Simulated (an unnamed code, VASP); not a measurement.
# Cross-check of SnO2 between VASP and the unnamed code

One calculation is typed for both programs; each brings its own data sets. How far apart do they land? The cell is taken from a series of runs on this material, whose earlier steps may have relaxed, scaled, displaced or heated it; both programs get it as it stands.

Program: the unnamed code. Level of theory: plane waves, with VASP 6.6.1 beside it; PBE. Results are calculated unless marked as measured.

## (1) Starting point

The cell holds 3 atoms: 1 Sn and 2 O. Its edges and angles: a = 3.389 Å, b = 3.268 Å, c = 28.308 Å, α = 90.0°, β = 90.0°, γ = 121.2°. Vacuum lies along c.

## (2) the unnamed code: zone-centre phonons, PBE, pair 1

The unnamed code runs on its PAW soft_1 files.

Second derivatives magnify differences that forces hide, and they need a tight electronic threshold.

input.yaml

```yaml
crystal:
  lattice:
    - [3.3886408618, 0.0, 0.0]
    - [-1.6943204309, 2.7949038768, 0.0]
    - [0.0, 0.0, 28.308]
  atoms:
    - { symbol: Sn, position: [0.0, 0.0, 0.3532570298] }
    - { symbol: O, position: [0.3327333773, 0.6654667546, 0.3877774562] }
    - { symbol: O, position: [0.6672666227, 0.3345332454, 0.3187366034] }
  periodic: [true, true, false]
kpoints:
  mp_grid: { grid: [9, 9, 1] }
hamiltonian:
  xc: pbe
  pseudopotentials: { kind: paw, paw: { folder: soft_1 } }
scf:
  occupations: { method: fixed }
output:
  eigenvalues: true
phonons:
  method: dfpt
```

Started as:

```bash
$ dft run input.yaml --threads 4 --pin off --max-ram 16384MiB --backend cpu --events-out ev --progress --plain --runs-dir out
```

Numbers of over 12 decimals in the logs are rounded to 6 here.

The log of the run:

```text
Warning: crystal.symmetry: narrowed to the stabiliser of the run's FFT grids — unitary ops 4 → 2. A phonons.method: dfpt run fills in the rows of the dynamical matrix that it does not solve by its symmetry operations, which is exact only for operations that map its FFT grids onto themselves: filled in by any other, the frequencies could depend on the order in which like atoms are typed, or, by more than the grids' own error, on where the crystal sits among the grids' points. Excluded: 2 operations. The run can therefore solve more perturbations, solve them on more k-points, or both, and cost more. [rest of the remark cut]
Engine: dft, aarch64-unknown-linux-gnu
Pseudopotentials: kind: paw
Pseudopotential: Sn, paw, valence charge 14, recommended cutoff 420 eV (normal), soft_1/Sn.paw
Pseudopotential: O, paw, valence charge 6, recommended cutoff 420 eV (normal), soft_1/O.paw
Functional definition: PBE
  parameter kappa = 0.804
  parameter beta = 0.066725
  exchange = pbe_x(kappa = kappa, mu = beta*pi^2/3)
  correlation = pbe_c(beta = beta)
Crystal: 3 atoms, lattice volume = 268.103 Å³
Basis set: ecut = 420 eV, 5335 PW (Γ), exchange–correlation on 48×48×384 points (8 copies of the dense FFT grid, shifted against one another)
Bands: 17, of which v1, the nominal top of the filled ones, is band 13 counted from 1 (12 counted from 0)
Symmetry: 4 space group operations
k-points: 25 of 81 (irreducible under 2 space group operations, time reversal used)
Non-local potential: Sn, projectors of the file, l = 0: 2, l = 1: 2, l = 2: 2, l = 3: 1
Non-local potential: O, projectors of the file, l = 0: 2, l = 1: 2, l = 2: 1
PAW form: soft (Blöchl's): semilocal exchange-correlation on the pseudo side does not see the compensation charge
PAW one-centre angular grid: Sn, 590 points (default); XC on 64 Gauss nodes
PAW one-centre angular grid: O, 110 points (default); XC on 64 Gauss nodes
Initial density: superposition of atomic densities (neutral atoms: chi_scale 0, normalization atom)
Initial wavefunctions: pseudopotential atomic-orbital guess
Functional: x = pbe(κ = 0.804, μ = 0.219515), c = pbe(β = 0.066725)
SCF iter   1: F=—  HF=-7161.558693 eV  |F-HF|=—  |Δ(HF+E_count)|=         —  Δρ=6.14e-2  dr2=1.09e1  ethr=3.10e-3  ⟨swp⟩=7.6  Hψ=2557  notcnv=0  defer=47
preconditioner: auto → none  [insulator: Δε(μ)=4.000 eV  Ē_g=18.941 eV  n_scr=16 (ndim 8)  ℏωp=11.6 eV  f_vac=0.806  ε∞_Penn≈1.4]
SCF iter   2: F=—  HF=-7159.547890 eV  |F-HF|=—  |Δ(HF+E_count)|=    2.01e0  Δρ=4.66e-2  dr2=3.69e0  ethr=3.10e-3  ⟨swp⟩=5.3  Hψ=1576  notcnv=0  defer=50
SCF iter   3: F=—  HF=-7158.548728 eV  |F-HF|=—  |Δ(HF+E_count)|=   9.99e-1  Δρ=9.64e-3  dr2=1.23e-1  ethr=3.10e-3  ⟨swp⟩=4.8  Hψ=1361  notcnv=0  defer=43
SCF iter   4: F=—  HF=-7158.535174 eV  |F-HF|=—  |Δ(HF+E_count)|=   1.36e-2  Δρ=1.03e-3  dr2=2.20e-3  ethr=4.75e-4  ⟨swp⟩=3.7  Hψ=925  notcnv=0  defer=50
SCF iter   5: F=—  HF=-7158.534292 eV  |F-HF|=—  |Δ(HF+E_count)|=   8.82e-4  Δρ=3.37e-4  dr2=1.82e-4  ethr=8.45e-6  ⟨swp⟩=3.8  Hψ=1120  notcnv=0  defer=50
SCF iter   6: F=—  HF=-7158.534245 eV  |F-HF|=—  |Δ(HF+E_count)|=   4.74e-5  Δρ=1.10e-4  dr2=2.71e-5  ethr=6.98e-7  ⟨swp⟩=3.4  Hψ=944  notcnv=0  defer=50
SCF iter   7: F=—  HF=-7158.534241 eV  |F-HF|=—  |Δ(HF+E_count)|=   3.19e-6  Δρ=2.40e-5  dr2=1.24e-6  ethr=1.04e-7  ⟨swp⟩=3.1  Hψ=761  notcnv=0  defer=50
SCF iter   8: F=—  HF=-7158.534242 eV  |F-HF|=—  |Δ(HF+E_count)|=   1.04e-6  Δρ=2.91e-6  dr2=1.82e-8  ethr=4.78e-9  ⟨swp⟩=2.9  Hψ=888  notcnv=0  defer=50
SCF iter   9: F=—  HF=-7158.534242 eV  |F-HF|=—  |Δ(HF+E_count)|=   4.57e-9  Δρ=6.55e-7  dr2=8.13e-10  ethr=7.00e-11  ⟨swp⟩=3.5  Hψ=1064  notcnv=0  defer=50
SCF iter  10: F=-7158.534242 eV  HF=-7158.534242 eV  |F-HF|=4.55e-12  |Δ(HF+E_count)|=  2.84e-10  Δρ=1.13e-7  dr2=1.55e-11  ethr=1.00e-12  ⟨swp⟩=24.3  Hψ=5041  notcnv=0
SCF 1 converged in 10 iterations: F = -7158.534242 eV  dr2 = 1.55e-11
  greatest PAW one-centre occupation: 0.996 electrons in one spin orbital (limit 2), on the Sn atom at site 0 (counted from 0), in its partial waves of l = 2
DFPT response loops at Γ: preconditioner auto → none (the input reference at scf.mixing.eps_inf says where Resta's filter doesn't serve); β = 0.50; Broyden in place of MSR1
SCF converged after 10 iterations
Free energy (F): -7158.534242 eV
Harris-Foulkes:  -7158.534242 eV  (|F-HF|=4.55e-12)
Internal energy: -7158.534242 eV  (E = F + TS)
E sigma→0 (E₀):  -7158.534242 eV
Fermi energy:    -8.057607 eV
--- Per-component energies (eV) ---
  E_band       = -498.840159
  E_kinetic    = 503.487672
  E_local      = -41181.506983  (includes V_loc(G=0)·N_el)
  E_nonlocal   = 249.344083
  E_hartree    = 20302.407284
  E_xc         = -267.025631
  E_vxc        = -260.601104  (∫ρ·V_xc dr)
  E_paw        = -4697.917520  (= ΣΔE_a)
  E_vpaw       = -414.379838  (= ΣTr[D̂ρ^β])
  E_aug_tail   = 0.001767  (compensation charges beyond the density's cutoff)
  E_ewald      = 17932.675087
  E_smearing   = -0.000000  (= −TS)
  E_closure    = -0.000000  (closes the sum)
  Σ components = -7158.534242   (vs F -7158.534242, Δ=0.00e0)
--- Band table (eV; the first three rows and the last of 25) ---
  k-point 0: bands = [... 9 lower, -9.3360, -9.0529, -8.9081, -8.6293, -5.9000, -2.6294, -0.2396, -0.1996]
  k-point 1: bands = [... 9 lower, -9.7398, -9.2180, -8.8507, -8.3437, -5.3132, -2.2940, -0.0710, 0.0473]
  k-point 2: bands = [... 9 lower, -10.3439, -9.3002, -8.6994, -8.2140, -4.2176, -1.6858, 0.3222, 0.7719]
  k-point 24: bands = [... 9 lower, -10.8361, -9.7380, -8.5761, -8.0576, -2.8686, -0.0337, 0.7874, 2.3255]
--- Phonons (Γ-DFPT): 9 representative perturbations + reference, on 25 of 81 k-points (Σ response iterations 41) ---
  ASR residual: 1.673e-4 → 0.000e0 eV/Å²; symmetrization residual: 8.552e-6 eV/Å²
  The last average, over the group as it would stand without the narrowing to the FFT grids, took up to 2.394e-6 eV/Å² of the zone centre's force constants
  ASR residual per site (eV/Å²): 1.67e-4 1.39e-4 1.37e-4
  Γ frequencies (cm⁻¹): 0.00 0.00 0.00 317.13 377.15 409.47 430.23 458.46 499.04
  non-analytic LO–TO correction: not included (Born effective charges unavailable; polar crystals: no LO–TO splitting at Γ)
```

Wall time 32 s (4 threads of Arm Neoverse V2, shared host); peak memory 0.81 GiB.

## (3) VASP: zone-centre phonons, PBE, pair 1

The same cell, functional and mesh now go to VASP, with its own data sets.

Lines of VASP's logs that name or quote its potential files are left out.

INCAR

```
SYSTEM = SnO2
PREC = Accurate
ENCUT = 600
EDIFF = 1E-08
NELM = 120
ISMEAR = 0
SIGMA = 0.01
LREAL = .FALSE.
ALGO = Normal
GGA = PE
NBANDS = 19
LORBIT = 11
LWAVE = .FALSE.
LCHARG = .FALSE.
ISIF = 2
IBRION = 8
LASPH = .TRUE.
GGA_COMPAT = .FALSE.
EFERMI = MIDGAP
NELMDL = -8
KPAR = 2
```

POSCAR

```
SnO2
1.0
    3.3886408618      0.0000000000      0.0000000000
   -1.6943204309      2.7949038768      0.0000000000
    0.0000000000      0.0000000000     28.3080000000
Sn O
1 2
Direct
    0.0000000000      0.0000000000      0.3532570298
    0.3327333773      0.6654667546      0.3877774562
    0.6672666227      0.3345332454      0.3187366034
```

KPOINTS

```
Automatic mesh
0
Gamma
9 9 1
0 0 0
```

PAW data sets: Sn_d and O (PBE family, release 64).

Started as:

```bash
$ mpirun -np 2 vasp_std
```

The log of the run:

```text
[banner, memory and clock lines left out]
running    2 mpi-ranks, on    1 nodes
 distrk:  each k-point on    1 cores,    2 groups
 distr:  one band on    1 cores,    1 groups

 POSCAR found type information on POSCAR SnO
 POSCAR found :  2 types and       3 ions
 LDA part: xc-table for (Slater+PW92), standard interpolation
 POSCAR, INCAR and KPOINTS ok, starting setup
 FFT: planning ... GRIDC
 FFT: planning ... GRID_SOFT
 FFT: planning ... GRID
 WAVECAR not read
 entering main loop
       N       E                     dE             d eps       ncg     rms          rms(c)
DAV:   1     0.242618931376E+03    0.24262E+03   -0.12212E+04  1102   0.122E+03
DAV:   2     0.179546162593E+02   -0.22466E+03   -0.21587E+03  1279   0.272E+02
DAV:   3    -0.202457875549E+02   -0.38200E+02   -0.38090E+02  1248   0.132E+02
DAV:   4    -0.211754198869E+02   -0.92963E+00   -0.92902E+00  1328   0.244E+01
DAV:   5    -0.211860168691E+02   -0.10597E-01   -0.10596E-01  1271   0.271E+00
DAV:   6    -0.211864321035E+02   -0.41523E-03   -0.41523E-03  1343   0.506E-01
DAV:   7    -0.211864525319E+02   -0.20428E-04   -0.20428E-04  1402   0.904E-02
DAV:   8    -0.211864528201E+02   -0.28820E-06   -0.28817E-06  1343   0.850E-03    0.107E+01
DAV:   9    -0.181445029281E+02    0.30419E+01   -0.14741E+01  1529   0.615E+01    0.440E+00
DAV:  10    -0.181405730542E+02    0.39299E-02   -0.81448E-01   994   0.698E+00    0.226E+00
DAV:  11    -0.181177624740E+02    0.22811E-01   -0.98363E-02  1175   0.314E+00    0.710E-01
DAV:  12    -0.181145629858E+02    0.31995E-02   -0.17580E-02  1466   0.191E+00    0.110E-01
DAV:  13    -0.181152061184E+02   -0.64313E-03   -0.23394E-03  1142   0.464E-01    0.412E-02
DAV:  14    -0.181152644835E+02   -0.58365E-04   -0.19554E-04  1392   0.138E-01    0.185E-02
[...]
DAV:  20    -0.181156231215E+02   -0.18385E-04   -0.44945E-07  1213   0.250E-03    0.102E-03
DAV:  21    -0.181156333081E+02   -0.10187E-04   -0.55784E-07  1243   0.463E-03    0.578E-04
DAV:  22    -0.181156350264E+02   -0.17184E-05   -0.17649E-08  1202   0.176E-03    0.335E-04
DAV:  23    -0.181156362863E+02   -0.12599E-05   -0.12117E-08   962   0.582E-04    0.729E-05
DAV:  24    -0.181156369049E+02   -0.61859E-06   -0.54718E-09  1011   0.411E-04    0.132E-04
DAV:  25    -0.181156371297E+02   -0.22482E-06   -0.22703E-09   998   0.272E-04    0.484E-05
DAV:  26    -0.181156371493E+02   -0.19562E-07   -0.85787E-11  1099   0.111E-04    0.821E-06
DAV:  27    -0.181156371570E+02   -0.77794E-08    0.79590E-11   899   0.509E-05
   1 F= -.18115637E+02 E0= -.18115637E+02  d E =0.000000E+00
 Linear response reoptimize wavefunctions to high precision
DAV:   1    -0.181156371626E+02   -0.55848E-08    0.10012E-10   967   0.388E-05
DAV:   2    -0.181156371626E+02    0.18190E-11    0.11278E-10   974   0.147E-05
 Linear response DOF=           6
 Linear response progress:
  Degree of freedom:   1/  6
       N       E                     dE             d eps       ncg     rms          rms(c)
RMM:   1    -0.201515206390E+00   -0.20152E+00    0.17663E+00  1216   0.172E+01
RMM:   2    -0.207662986911E+00   -0.61478E-02   -0.18916E-02  1746   0.111E+00    0.976E-02
RMM:   3    -0.207306345911E+00    0.35664E-03   -0.15401E-03  1784   0.270E-01    0.548E-02
RMM:   4    -0.206799272241E+00    0.50707E-03   -0.16214E-04  1815   0.951E-02    0.276E-02
RMM:   5    -0.206602849338E+00    0.19642E-03   -0.34821E-05  1876   0.429E-02    0.697E-03
RMM:   6    -0.206582937495E+00    0.19912E-04   -0.48909E-06  2022   0.163E-02    0.179E-03
RMM:   7    -0.206595032739E+00   -0.12095E-04   -0.83644E-07  2056   0.562E-03    0.380E-04
RMM:   8    -0.206596756077E+00   -0.17233E-05    0.25598E-07  2036   0.210E-03    0.185E-04
RMM:   9    -0.206597925514E+00   -0.11694E-05    0.37609E-07  2037   0.920E-04    0.569E-05
RMM:  10    -0.206598246039E+00   -0.32053E-06    0.23832E-07  2110   0.433E-04    0.107E-05
RMM:  11    -0.206598295494E+00   -0.49455E-07    0.27574E-07  2148   0.224E-04    0.339E-06
RMM:  12    -0.206598318411E+00   -0.22916E-07    0.11535E-07  2120   0.132E-04    0.186E-06
RMM:  13    -0.206598325391E+00   -0.69807E-08    0.12024E-07  2054   0.848E-05    0.120E-06
RMM:  14    -0.206598328943E+00   -0.35513E-08    0.13145E-08  1986   0.598E-05    0.752E-07
 first order change of Fermi-energy  -0.29876E-04
 force on displaced ion       1 direction 1 :  -9.709   0.000   0.000
 Linear response progress:
  Degree of freedom:   2/  6
       N       E                     dE             d eps       ncg     rms          rms(c)
RMM:   1    -0.200919388559E+00   -0.20092E+00    0.17693E+00  1211   0.171E+01
RMM:   2    -0.207277411816E+00   -0.63580E-02   -0.19139E-02  1739   0.112E+00    0.102E-01
RMM:   3    -0.206941405955E+00    0.33601E-03   -0.15772E-03  1779   0.279E-01    0.580E-02
RMM:   4    -0.206554099066E+00    0.38731E-03   -0.18601E-04  1850   0.105E-01    0.357E-02
RMM:   5    -0.206393369865E+00    0.16073E-03   -0.45944E-05  1924   0.498E-02    0.213E-02
RMM:   6    -0.206285576488E+00    0.10779E-03   -0.10027E-05  1941   0.255E-02    0.373E-03
RMM:   7    -0.206290919397E+00   -0.53429E-05   -0.12905E-06  2094   0.806E-03    0.818E-04
RMM:   8    -0.206296150874E+00   -0.52315E-05   -0.16417E-07  2034   0.288E-03    0.452E-04
RMM:   9    -0.206297080989E+00   -0.93012E-06    0.49095E-08  2068   0.113E-03    0.654E-05
[...]
RMM:   6    -0.242254003874E+00    0.73470E-04   -0.46294E-05  1954   0.391E-02    0.853E-03
RMM:   7    -0.242316657619E+00   -0.62654E-04   -0.68160E-06  1939   0.138E-02    0.249E-03
RMM:   8    -0.242342177428E+00   -0.25520E-04   -0.99305E-06  1903   0.115E-02    0.165E-03
RMM:   9    -0.242331871551E+00    0.10306E-04   -0.40109E-06  1994   0.672E-03    0.985E-04
RMM:  10    -0.242341639166E+00   -0.97676E-05   -0.10324E-06  1872   0.340E-03    0.361E-04
RMM:  11    -0.242340127868E+00    0.15113E-05   -0.50999E-07  1923   0.202E-03    0.376E-04
RMM:  12    -0.242341009657E+00   -0.88179E-06    0.75103E-07  1967   0.132E-03    0.148E-04
RMM:  13    -0.242341158192E+00   -0.14854E-06   -0.73100E-07  2014   0.529E-04    0.107E-04
RMM:  14    -0.242341051952E+00    0.10624E-06    0.70765E-08  1969   0.440E-04    0.487E-05
RMM:  15    -0.242341116701E+00   -0.64750E-07    0.58025E-09  1990   0.156E-04    0.272E-05
RMM:  16    -0.242341123033E+00   -0.63317E-08   -0.82861E-08  1921   0.178E-04    0.229E-05
 first order change of Fermi-energy  -0.12621E-03
 force on displaced ion       1 direction 3 :  -0.000  -2.443 -22.197
 Linear response progress:
  Degree of freedom:   4/  6
       N       E                     dE             d eps       ncg     rms          rms(c)
RMM:   1    -0.369826310887E+00   -0.36983E+00    0.25525E-01  3342   0.391E+00
RMM:   2    -0.356497501957E+00    0.13329E-01   -0.10460E-02  2651   0.110E+00    0.150E-01
RMM:   3    -0.358328503478E+00   -0.18310E-02   -0.14875E-03  2794   0.298E-01    0.816E-02
RMM:   4    -0.359875217085E+00   -0.15467E-02   -0.52339E-04  2705   0.170E-01    0.170E-02
RMM:   5    -0.359844541989E+00    0.30675E-04   -0.41215E-05  3048   0.441E-02    0.769E-03
RMM:   6    -0.359751739034E+00    0.92803E-04   -0.84860E-06  3123   0.186E-02    0.181E-03
RMM:   7    -0.359772639835E+00   -0.20901E-04   -0.74700E-07  3185   0.563E-03    0.866E-04
RMM:   8    -0.359767371590E+00    0.52682E-05   -0.20392E-07  3201   0.231E-03    0.199E-04
RMM:   9    -0.359767603638E+00   -0.23205E-06   -0.16086E-08  3319   0.781E-04    0.108E-04
RMM:  10    -0.359768907415E+00   -0.13038E-05    0.52719E-08  3229   0.323E-04    0.195E-05
RMM:  11    -0.359768948414E+00   -0.40998E-07    0.53363E-08  3369   0.119E-04    0.689E-06
RMM:  12    -0.359768986481E+00   -0.38067E-07   -0.14961E-08  3338   0.525E-05    0.322E-06
RMM:  13    -0.359768981548E+00    0.49332E-08    0.86259E-09  3368   0.292E-05    0.775E-07
 first order change of Fermi-energy   0.19959E-03
 force on displaced ion       2 direction 1 :  -7.433  -0.005   0.000
 Linear response progress:
  Degree of freedom:   5/  6
       N       E                     dE             d eps       ncg     rms          rms(c)
RMM:   1    -0.369690332326E+00   -0.36969E+00    0.24948E-01  2046   0.401E+00
RMM:   2    -0.355548849890E+00    0.14141E-01   -0.11014E-02  1612   0.111E+00    0.157E-01
RMM:   3    -0.357498446952E+00   -0.19496E-02   -0.15334E-03  1736   0.297E-01    0.854E-02
RMM:   4    -0.358984208399E+00   -0.14858E-02   -0.47905E-04  1733   0.158E-01    0.230E-02
RMM:   5    -0.359060737792E+00   -0.76529E-04   -0.38687E-05  1919   0.429E-02    0.123E-02
RMM:   6    -0.358974398113E+00    0.86340E-04   -0.84374E-06  1892   0.190E-02    0.206E-03
RMM:   7    -0.358968701911E+00    0.56962E-05   -0.51554E-07  1981   0.530E-03    0.105E-03
RMM:   8    -0.358976952671E+00   -0.82508E-05   -0.14096E-07  1924   0.222E-03    0.325E-04
RMM:   9    -0.358975378689E+00    0.15740E-05   -0.12252E-08  1945   0.807E-04    0.742E-05
RMM:  10    -0.358976461122E+00   -0.10824E-05   -0.23340E-08  1958   0.298E-04    0.248E-05
RMM:  11    -0.358976400625E+00    0.60497E-07    0.52634E-08  2016   0.125E-04    0.950E-06
RMM:  12    -0.358976506994E+00   -0.10637E-06   -0.68636E-08  1991   0.627E-05    0.657E-06
RMM:  13    -0.358976456740E+00    0.50253E-07   -0.21263E-08  1971   0.528E-05    0.406E-06
RMM:  14    -0.358976425767E+00    0.30973E-07    0.69979E-08  2015   0.340E-05    0.170E-06
RMM:  15    -0.358976413363E+00    0.12405E-07   -0.11228E-08  1984   0.225E-05    0.932E-07
RMM:  16    -0.358976412757E+00    0.60554E-09   -0.21271E-08  1939   0.209E-05    0.514E-07
 first order change of Fermi-energy   0.42724E-01
 force on displaced ion       2 direction 2 :   0.000  -9.248  -0.925
 Linear response progress:
  Degree of freedom:   6/  6
       N       E                     dE             d eps       ncg     rms          rms(c)
RMM:   1    -0.407435086502E+00   -0.40744E+00    0.20346E-01  1999   0.399E+00
RMM:   2    -0.394843652458E+00    0.12591E-01   -0.13837E-02  1682   0.100E+00    0.183E-01
RMM:   3    -0.395766073224E+00   -0.92242E-03   -0.21160E-03  1846   0.316E-01    0.804E-02
RMM:   4    -0.396408354916E+00   -0.64228E-03   -0.30498E-04  1814   0.125E-01    0.402E-02
RMM:   5    -0.396837117465E+00   -0.42876E-03   -0.18288E-04  1900   0.852E-02    0.124E-02
RMM:   6    -0.396828323001E+00    0.87945E-05   -0.92919E-06  1929   0.218E-02    0.704E-03
RMM:   7    -0.396689710736E+00    0.13861E-03   -0.37704E-06  1752   0.133E-02    0.204E-03
RMM:   8    -0.396682031457E+00    0.76793E-05   -0.79272E-07  1909   0.523E-03    0.158E-03
RMM:   9    -0.396650598822E+00    0.31433E-04   -0.21951E-06  1831   0.542E-03    0.596E-04
RMM:  10    -0.396635672238E+00    0.14927E-04   -0.62020E-07  1958   0.263E-03    0.447E-04
RMM:  11    -0.396623150066E+00    0.12522E-04   -0.44281E-07  1844   0.217E-03    0.214E-04
RMM:  12    -0.396620974596E+00    0.21755E-05    0.18175E-06  2051   0.101E-03    0.142E-04
RMM:  13    -0.396618823954E+00    0.21506E-05   -0.19667E-07  1886   0.798E-04    0.749E-05
RMM:  14    -0.396617894411E+00    0.92954E-06   -0.61177E-07  1908   0.286E-04    0.455E-05
RMM:  15    -0.396617215386E+00    0.67902E-06   -0.42179E-08  1915   0.277E-04    0.284E-05
RMM:  16    -0.396616901401E+00    0.31398E-06    0.97961E-08  1909   0.130E-04    0.139E-05
RMM:  17    -0.396616853234E+00    0.48167E-07    0.77473E-08  1928   0.108E-04    0.676E-06
RMM:  18    -0.396616767219E+00    0.86015E-07   -0.85825E-08  1945   0.716E-05    0.400E-06
RMM:  19    -0.396616745034E+00    0.22185E-07    0.73208E-09  1988   0.479E-05    0.183E-06
RMM:  20    -0.396616724166E+00    0.20868E-07   -0.93223E-08  1974   0.330E-05    0.155E-06
RMM:  21    -0.396616720073E+00    0.40926E-08   -0.31066E-08  1896   0.255E-05    0.539E-07
 first order change of Fermi-energy  -0.16781E+01
 force on displaced ion       2 direction 3 :  -0.000  -0.929 -11.586
 Linear response finished
```

(Continued in part 2 of 3.)

[Lines on the potential files, build, host, timing and source positions are cut from VASP's logs without a mark.]

[Logs are printed without paths, hosts, clocks, repeated set-up lines and the standing remarks that a program may print on its own settings, such as how far it seeks lower states.]

[Hosts, paths, dates, database ids (printed as entryN), source tags and the programs' standing remarks are cut or masked in the printed files.]

[VASP runs that did not converge can be left out without a line of their own.]
